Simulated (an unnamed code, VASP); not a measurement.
# Cross-check of ZrN (ZrN strained to the junction's net) between VASP and the unnamed code

Wanted: the spread between two codes on one cell, functional and k mesh. The cell is generated by rule, not measured, and may not be a known phase. The structure shown is the end of the unnamed-code relaxation below.

Main program and level: unnamed code; plane waves, with VASP 6.6.1 beside it; PBE.

## Step 1: Starting point

It takes space group R-3m (No. 166, trigonal). The conventional cell has a = 3.230 Å, b = 3.230 Å, c = 7.996 Å, α = 90.00°, β = 90.00°, γ = 120.00°. Nearest to Zr lie 6 N at 2.29 Å. Nearest to N lie 6 Zr at 2.29 Å. Farther neighbours and most contacts between anions are not listed.

## Step 2: unnamed code: relaxation, PBE

The unnamed code runs on its default PAW (the set named soft_2) files.

This run makes the geometry at which the two programs are then compared.

input.yaml reads:

```yaml
crystal:
  lattice:
    - [3.23, 0.0, 0.0]
    - [-1.615, 2.7972620542, 0.0]
    - [0.0, 0.0, 8.0063410068]
  atoms:
    - { symbol: Zr, position: [0.0, 0.0, 0.0] }
    - { symbol: "N", position: [0.3333333333, 0.6666666667, 0.1666666667] }
    - { symbol: Zr, position: [0.6666666667, 0.3333333333, 0.3333333333] }
    - { symbol: "N", position: [0.0, 0.0, 0.5] }
    - { symbol: Zr, position: [0.3333333333, 0.6666666667, 0.6666666667] }
    - { symbol: "N", position: [0.6666666667, 0.3333333333, 0.8333333333] }
kpoints:
  mp_grid: { grid: [12, 12, 4] }
scf:
  occupations: { method: fermi_dirac, width: 0.1 }
  max_iter: 150
hamiltonian:
  xc: pbe
relax:
  f_tol: 0.01
  max_steps: 40
  cell: { fix: [a, b, angles] }
```

The run is started by

```bash
> dft run input.yaml --threads 4 --pin off --max-ram 10240MiB --backend cpu --events-out ev --progress --plain --runs-dir out
```

Numbers of over 12 decimals in the logs are rounded to 6 here.

The log of the run:

```text
Engine: dft, aarch64-unknown-linux-gnu
Pseudopotentials: kind: paw
Pseudopotential: Zr, paw, valence charge 12, recommended cutoff 420 eV (normal), Zr.paw
Pseudopotential: N, paw, valence charge 5, recommended cutoff 420 eV (normal), N.paw
Functional definition: PBE
  parameter kappa = 0.804
  parameter beta = 0.066725
  exchange = pbe_x(kappa = kappa, mu = beta*pi^2/3)
  correlation = pbe_c(beta = beta)
Crystal: 6 atoms, lattice volume = 72.339 Å³
Basis set: ecut = 420 eV, 1443 PW (Γ), exchange–correlation on 48×48×108 points (8 copies of the dense FFT grid, shifted against one another)
Bands: 32, of which v1, the nominal top of the filled ones, is band 26 counted from 1 (25 counted from 0)
Symmetry: 36 space group operations
Space group: R-3m (ITA 166), of the structure as read, at distance tolerance 4.2e-5 Å
k-points: 69 of 576
Non-local potential: Zr, projectors of the file, l = 0: 3, l = 1: 2, l = 2: 2, l = 3: 2
Non-local potential: N, projectors of the file, l = 0: 2, l = 1: 2, l = 2: 1
PAW form: soft (Blöchl's): semilocal exchange-correlation on the pseudo side does not see the compensation charge
PAW one-centre angular grid: Zr, 590 points (default); XC on 64 Gauss nodes
PAW one-centre angular grid: N, 110 points (default); XC on 64 Gauss nodes
Initial density: superposition of atomic densities (neutral atoms: chi_scale 0, normalization atom), corrected by the library's trained network
Initial wavefunctions: pseudopotential atomic-orbital guess
Functional: x = pbe(κ = 0.804, μ = 0.219515), c = pbe(β = 0.066725)
SCF iter   1: F=—  HF=-13713.962793 eV  |F-HF|=—  |Δ(HF+E_count)|=         —  Δρ=1.24e-3  dr2=1.16e-3  ethr=1.77e-3  ⟨swp⟩=4.7  Hψ=8418  notcnv=0
preconditioner: auto → Kerker (q_TF=auto, 2.574 Å⁻¹)  [metal: Δε(μ)=0.104 eV  Ē_g=17.405 eV  σ=0.100 eV  W_gap=0.24  n_scr=24 (ndim 8)  ℏωp=29.3 eV  f_vac=0.000  D(μ)=1.88/eV (n_scr^D=4)]
SCF iter   2: F=—  HF=-13713.960945 eV  |F-HF|=—  |Δ(HF+E_count)|=   1.85e-3  Δρ=4.35e-4  dr2=6.75e-5  ethr=2.27e-6  ⟨swp⟩=2.0  Hψ=4513  notcnv=0
SCF iter   3: F=—  HF=-13713.961011 eV  |F-HF|=—  |Δ(HF+E_count)|=   6.62e-5  Δρ=2.20e-4  dr2=1.85e-5  ethr=1.32e-7  ⟨swp⟩=2.1  Hψ=2916  notcnv=0
SCF iter   4: F=—  HF=-13713.961027 eV  |F-HF|=—  |Δ(HF+E_count)|=   1.64e-5  Δρ=3.40e-5  dr2=4.51e-7  ethr=3.62e-8  ⟨swp⟩=2.7  Hψ=4007  notcnv=0
iter 5 did not close the SCF: its close was put off for the readings that it lacked (scf_convergence_deferred on its scf_iter line)
SCF iter   5: F=-13713.961027 eV  HF=-13713.961027 eV  |F-HF|=3.82e-8  |Δ(HF+E_count)|=   2.24e-7  Δρ=1.01e-5  dr2=7.70e-8  ethr=8.85e-10  ⟨swp⟩=2.0  Hψ=3358  notcnv=0
SCF iter   6: F=-13713.961027 eV  HF=-13713.961027 eV  |F-HF|=6.18e-10  |Δ(HF+E_count)|=   6.25e-9  Δρ=2.44e-6  dr2=2.88e-9  ethr=1.51e-10  ⟨swp⟩=2.0  Hψ=7143  notcnv=0
SCF 1 converged in 6 iterations: F = -13713.961027 eV  dr2 = 2.88e-9
  greatest PAW one-centre occupation: 0.996 electrons in one spin orbital (limit 2), on the Zr atom at site 4 (counted from 0), in its partial waves of l = 0
relax step   1: F+E_penalty+E_count = -13713.96102734 eV  Δ(F+E_penalty+E_count) = +0.000e0 eV  max|allowed force component| = 5.923e-27 eV/Å  Δτ_max = 0.0000 Å  P = +1.480 GPa  Ω = 72.339 Å³  fix = [a, b, alpha, beta, gamma]  reactions: a +2.487, b +2.487 GPa  (6 SCF iters, dr2 threshold 1.00e-7 eV, accepted)
[...]
relax step   2: F+E_penalty+E_count = -13713.96144219 eV  Δ(F+E_penalty+E_count) = -4.148e-4 eV  max|allowed force component| = 1.737e-25 eV/Å  Δτ_max = 0.0000 Å  P = +2.136 GPa  Ω = 72.156 Å³  energy of the carried Pulay correction = +4.168e-4 eV  fix = [a, b, alpha, beta, gamma]  (4 SCF iters, dr2 threshold 6.00e-7 eV, rejected (line search))
[...]
relax step   3: F+E_penalty+E_count = -13713.96138681 eV  Δ(F+E_penalty+E_count) = -3.595e-4 eV  max|allowed force component| = 7.931e-29 eV/Å  Δτ_max = 0.0000 Å  P = +1.806 GPa  Ω = 72.248 Å³  energy of the carried Pulay correction = +2.074e-4 eV  fix = [a, b, alpha, beta, gamma]  reactions: a +2.709, b +2.709 GPa  (6 SCF iters, accepted)
[...]
relax step   4: F+E_penalty+E_count = -13713.96120271 eV  Δ(F+E_penalty+E_count) = +1.841e-4 eV  max|allowed force component| = 5.871e-28 eV/Å  Δτ_max = 0.0000 Å  P = +1.801 GPa  Ω = 72.248 Å³  fix = [a, b, alpha, beta, gamma]  reactions: a +2.706, b +2.706 GPa  stress off target by 8.77e-3 GPa on what of the cell is left free  SCF on the basis re-selected at this cell (its energy is not comparable with the rows above)  (4 SCF iters)
basis re-selected at this cell: Δ(F+E_penalty+E_count) = +1.841e-4 eV, ΔP = -0.004 GPa vs the last step (what re-selecting the basis moved, of the pressure what is left beyond the Pulay correction that the steps carried, after the strain that the cell walked since its last selection, with what the two solves' SCF thresholds leave and, on support functions, any second-order correction that the steps lacked; it is no m [...]
SCF converged after 4 iterations
Free energy (F): -13713.961203 eV
Harris-Foulkes:  -13713.961203 eV  (|F-HF|=3.64e-12)
Internal energy: -13713.898881 eV  (E = F + TS)
E sigma→0 (E₀):  -13713.930042 eV
Entropy (-TS):   -0.062322 eV (-10.387 meV/atom)
Fermi energy:    17.676935 eV
--- Per-component energies (eV) ---
  E_band       = -77.344522
  E_kinetic    = 1402.988718
  E_local      = -1867.607295  (includes V_loc(G=0)·N_el)
  E_nonlocal   = 369.507841
  E_hartree    = 562.562798
  E_xc         = -672.950714
  E_vxc        = -812.439355  (∫ρ·V_xc dr)
  E_paw        = -9241.318589  (= ΣΔE_a)
  E_vpaw       = -294.920353  (= ΣTr[D̂ρ^β])
  E_aug_tail   = 0.000348  (compensation charges beyond the density's cutoff)
  E_ewald      = -4267.081987
  E_smearing   = -0.062322  (= −TS)
  E_closure    = 0.000000  (closes the sum)
  Σ components = -13713.961203   (vs F -13713.961203, Δ=0.00e0)
--- Forces (eV/Å), atoms counted from 1 ---
  atom   1  Zr    -0.00000000     0.00000000    -0.00000000
  atom   2  N      0.00000000     0.00000000     0.00000000
  atom   3  Zr    -0.00000000     0.00000000     0.00000000
  atom   4  N      0.00000000     0.00000000     0.00000000
  atom   5  Zr     0.00000000     0.00000000     0.00000000
  atom   6  N      0.00000000    -0.00000000     0.00000000
  max |Σ_I F_I| component: 1.76e-27 eV/Å
--- Stress (GPa, compression-positive) ---
        2.706316       0.000000      -0.000000
        0.000000       2.706316       0.000000
       -0.000000       0.000000      -0.008767
  P = ⅓ Tr σ = 1.8013 GPa (18.013 kbar)
--- Relaxed structure (3 steps of the walk, 2 accepted, 1 SCFs on fresh bases) ---
  F+E_penalty+E_count = -13713.96120271 eV   max|allowed force component| = 5.871e-28 eV/Å   (the final SCF, on the basis selected at the relaxed cell)
  cell:  # Å, volume = 72.2477 Å³
    - [3.230000, 0, 0]
    - [-1.615000, 2.797262, 0]
    - [0, 0, 7.996287]
  atoms:
    - { symbol: Zr, position: [0, 0, 0] }
    - { symbol: N, position: [0.333333, 0.666667, 0.166667] }
    - { symbol: Zr, position: [0.666667, 0.333333, 0.333333] }
    - { symbol: N, position: [0, 0, 0.500000] }
    - { symbol: Zr, position: [0.333333, 0.666667, 0.666667] }
    - { symbol: N, position: [0.666667, 0.333333, 0.833333] }
```

It took 8 s on 4 threads of Arm Neoverse V1, shared host; peak memory 0.49 GiB.

## Step 3: VASP: single point, PBE

The same cell, functional, mesh and smearing now go to VASP, with its own data sets.

Lines of VASP's logs that name or quote its potential files are left out.

INCAR reads:

```
SYSTEM = ZrN
PREC = Accurate
ENCUT = 600
EDIFF = 1E-06
NELM = 120
ISMEAR = -1
SIGMA = 0.1
LREAL = .FALSE.
ALGO = Normal
GGA = PE
NBANDS = 31
LASPH = .TRUE.
LORBIT = 11
LWAVE = .FALSE.
LCHARG = .FALSE.
ISIF = 2
GGA_COMPAT = .FALSE.
KPAR = 2
```

POSCAR reads:

```
ZrN
1.0
    3.2300000000      0.0000000000      0.0000000000
   -1.6150000000      2.7972620542      0.0000000000
    0.0000000000      0.0000000000      7.9962868856
Zr N
3 3
Direct
    0.0000000000      0.0000000000      0.0000000000
    0.6666666667      0.3333333333      0.3333333333
    0.3333333333      0.6666666667      0.6666666667
    0.3333333333      0.6666666667      0.1666666667
    0.0000000000      0.0000000000      0.5000000000
    0.6666666667      0.3333333333      0.8333333333
```

KPOINTS reads:

```
Automatic mesh
0
Gamma
12 12 4
0 0 0
```

The projector-augmented-wave data sets are Zr_sv and N (PBE family, release 64).

The run is started by

```bash
> mpirun -np 2 vasp_std
```

The log of the run:

```text
[banner, memory and clock lines left out]
running    2 mpi-ranks, on    1 nodes
 distrk:  each k-point on    1 cores,    2 groups
 distr:  one band on    1 cores,    1 groups

 POSCAR found type information on POSCAR ZrN
 POSCAR found :  2 types and       6 ions
 LDA part: xc-table for (Slater+PW92), standard interpolation
 POSCAR, INCAR and KPOINTS ok, starting setup
 FFT: planning ... GRIDC
 FFT: planning ... GRID_SOFT
 FFT: planning ... GRID
 WAVECAR not read
 entering main loop
       N       E                     dE             d eps       ncg     rms          rms(c)
DAV:   1     0.538139588064E+03    0.53814E+03   -0.30682E+04  4278   0.188E+03
DAV:   2    -0.249193040836E+02   -0.56306E+03   -0.54907E+03  5108   0.502E+02
DAV:   3    -0.693321022203E+02   -0.44413E+02   -0.44024E+02  6780   0.125E+02
DAV:   4    -0.714917058820E+02   -0.21596E+01   -0.21564E+01  6367   0.235E+01
DAV:   5    -0.715426453090E+02   -0.50939E-01   -0.50930E-01  5957   0.361E+00    0.377E+01
DAV:   6    -0.612324328050E+02    0.10310E+02   -0.64956E+01  4992   0.404E+01    0.161E+01
DAV:   7    -0.611787283649E+02    0.53704E-01   -0.57703E+00  6725   0.109E+01    0.924E+00
DAV:   8    -0.611564252037E+02    0.22303E-01   -0.34353E-01  5145   0.387E+00    0.965E-01
DAV:   9    -0.611459034917E+02    0.10522E-01   -0.13401E-01  5984   0.150E+00    0.667E-01
DAV:  10    -0.611452830868E+02    0.62040E-03   -0.16948E-02  5453   0.867E-01    0.167E-01
DAV:  11    -0.611453638156E+02   -0.80729E-04   -0.62701E-04  6522   0.190E-01    0.458E-02
DAV:  12    -0.611453403214E+02    0.23494E-04   -0.54235E-05  5772   0.425E-02    0.121E-02
DAV:  13    -0.611453404623E+02   -0.14095E-06   -0.31486E-06  4499   0.116E-02
   1 F= -.61145340E+02 E0= -.61114197E+02  d E =-.622863E-01
```

From OUTCAR (step 3):

```text
ion  position               nearest neighbor table
   1  0.000  0.000  0.000-   4 2.29   6 2.29   4 2.29   6 2.29   6 2.29   4 2.29   2 3.25   3 3.25
                             3 3.25   2 3.25   3 3.25   2 3.25
   2  0.667  0.333  0.333-   4 2.29   4 2.29   4 2.29   5 2.29   5 2.29   5 2.29   1 3.25   1 3.25
                             1 3.25   3 3.25   3 3.25   3 3.25
   3  0.333  0.667  0.667-   6 2.29   6 2.29   6 2.29   5 2.29   5 2.29   5 2.29   1 3.25   1 3.25
                             1 3.25   2 3.25   2 3.25   2 3.25
   4  0.333  0.667  0.167-   2 2.29   2 2.29   2 2.29   1 2.29   1 2.29   1 2.29
   5  0.000  0.000  0.500-   2 2.29   3 2.29   3 2.29   2 2.29   2 2.29   3 2.29
   6  0.667  0.333  0.833-   3 2.29   3 2.29   3 2.29   1 2.29   1 2.29   1 2.29

  LATTYP: Found a hexagonal cell.
 ALAT       =     3.2300000000
 C/A-ratio  =     2.4756306147

 Subroutine GETGRP returns: Found 12 space group operations
 (whereof 12 operations were pure point group operations)

The static configuration has the point symmetry D_3d.

 Found     69 irreducible k-points:

   k-points           NKPTS =     69   k-points in BZ     NKDIM =     69   number of bands    NBANDS=     31

   dimension x,y,z NGX =    28 NGY =   28 NGZ =   64
   dimension x,y,z NGXF=    56 NGYF=   56 NGZF=  128

   ENCUT  =  600.0 eV  44.10 Ry    6.64 a.u.   6.45  6.45 15.97*2*pi/ulx,y,z

   NELECT =      51.0000    total number of electrons

 k-points in reciprocal lattice and weights: Automatic mesh
   0.00000000  0.00000000  0.00000000       0.002
   0.08333333  0.00000000  0.00000000       0.010
   0.16666667  0.00000000  0.00000000       0.010
   0.25000000  0.00000000  0.00000000       0.010
   0.33333333  0.00000000  0.00000000       0.010
   0.41666667  0.00000000  0.00000000       0.010
   0.50000000  0.00000000  0.00000000       0.005
   0.08333333  0.08333333  0.00000000       0.010
   0.16666667  0.08333333  0.00000000       0.021
[...]
0.33333333  0.25000000  0.50000000       0.021
   0.33333333  0.33333333  0.50000000       0.003

 average (electrostatic) potential at core
       1 -72.3310       2 -72.3310       3 -72.3310       4 -57.5643       5 -57.5643
       6 -57.5643

 E-fermi :  11.9616

 k-point     1 :       0.0000    0.0000    0.0000
  band No.  band energies     occupation
    ...
     23       9.3350      2.00000
     24       9.3350      2.00000
     25      11.4785      1.98416
     26      11.6241      1.93383
     27      11.6241      1.93383
     28      13.3568      0.00000
     29      13.3568      0.00000
     30      13.5627      0.00000
     31      13.5632      0.00000

 k-point     2 :       0.0833    0.0000    0.0000
  band No.  band energies     occupation
    ...
     23       8.9771      2.00000
     24       9.0641      2.00000
     25      11.5464      1.96903
     26      11.8184      1.61454
     27      11.9058      1.27177
     28      12.5632      0.00487
     29      13.1216      0.00002
     30      13.5818      0.00000
     31      13.8372      0.00000

 k-point     3 :       0.1667    0.0000    0.0000
  band No.  band energies     occupation
    ...
     22       7.5335      2.00000
     23       8.3027      2.00000
     24       8.5060      2.00000
     25      11.4968      1.98102
     26      11.5456      1.96928
     27      12.4169      0.02085
     28      12.5654      0.00476
     29      13.2535      0.00000
     30      13.5218      0.00000
     31      14.5612      0.00000

  Total        1.2862591      1.2862591      0.0637935      0.0000000      0.0000000     -0.0000000
  in kB       28.5243000     28.5243000      1.4146961      0.0000000      0.0000000     -0.0000000
  external PRESSURE =      19.4877654 kB  Pullay stress =       0.0000000 kB

  energy-cutoff  :      600.00
  volume of cell :       72.25
      direct lattice vectors                 reciprocal lattice vectors
     3.230000000  0.000000000  0.000000000     0.309597523  0.178746213  0.000000000
    -1.615000000  2.797262054  0.000000000     0.000000000  0.357492427  0.000000000
     0.000000000  0.000000000  7.996286886     0.000000000  0.000000000  0.125058044

 POSITION                                       TOTAL-FORCE (eV/Angst)
 -----------------------------------------------------------------------------------
      0.00000      0.00000      0.00000        -0.000000     -0.000000     -0.000000
      1.61500      0.93242      2.66543         0.000000     -0.000000     -0.000000
     -0.00000      1.86484      5.33086         0.000000      0.000000      0.000000
     -0.00000      1.86484      1.33271        -0.000000     -0.000000     -0.000000
      0.00000      0.00000      3.99814        -0.000000     -0.000000     -0.000000
      1.61500      0.93242      6.66357         0.000000     -0.000000     -0.000000
 -----------------------------------------------------------------------------------
    total drift:                               -0.000000      0.000000      0.000000

  FREE ENERGIE OF THE ION-ELECTRON SYSTEM (eV)
  ---------------------------------------------------
  free  energy   TOTEN  =       -61.1453404623 eV

  energy  without entropy=      -61.0830541152  energy(sigma->0) =      -61.11419729

 total charge
# of ion       s       p       d       tot
------------------------------------------
    1        2.161   6.031   1.672   9.864
    2        2.161   6.031   1.672   9.864
    3        2.161   6.031   1.672   9.864
    4        1.240   2.467   0.000   3.707
    5        1.240   2.467   0.000   3.707
    6        1.240   2.467   0.000   3.707
--------------------------------------------------
tot         10.200  25.495   5.017  40.712

[... 3 further parts left out ...]
```

The run ends at a pressure of 1.95 GPa.

## Step 4: Comparison

Known differences besides the potentials themselves: the cutoff is 420 eV in the unnamed code and 600 eV in VASP; the unnamed code's pressure holds a Pulay correction, VASP's none. Total energies have different zeros and are not compared.

Compared:

| quantity | unnamed code | VASP | difference |
| --- | --- | --- | --- |
| pressure (GPa) | 1.80 | 1.95 | -0.15 |

## Step 5: Summary of results

```yaml
difference_in_pressure_single_point_pbe: -0.15 GPa
```

What this shows: The difference in pressure is -0.15 GPa (single point, PBE), within the 1 GPa picked in this series as the mark of a large difference. How closely two codes agree says nothing of how well the functional describes the real material.

[Lines on the potential files, build, host, timing and source positions are cut from VASP's logs without a mark.]

[Logs are printed without paths, hosts, clocks, repeated set-up lines and the standing remarks that a program may print on its own settings, such as how far it seeks lower states.]

[Hosts, paths, dates, database ids (printed as entryN), source tags and the programs' standing remarks are cut or masked in the printed files.]

[VASP runs that did not converge can be left out without a line of their own.]
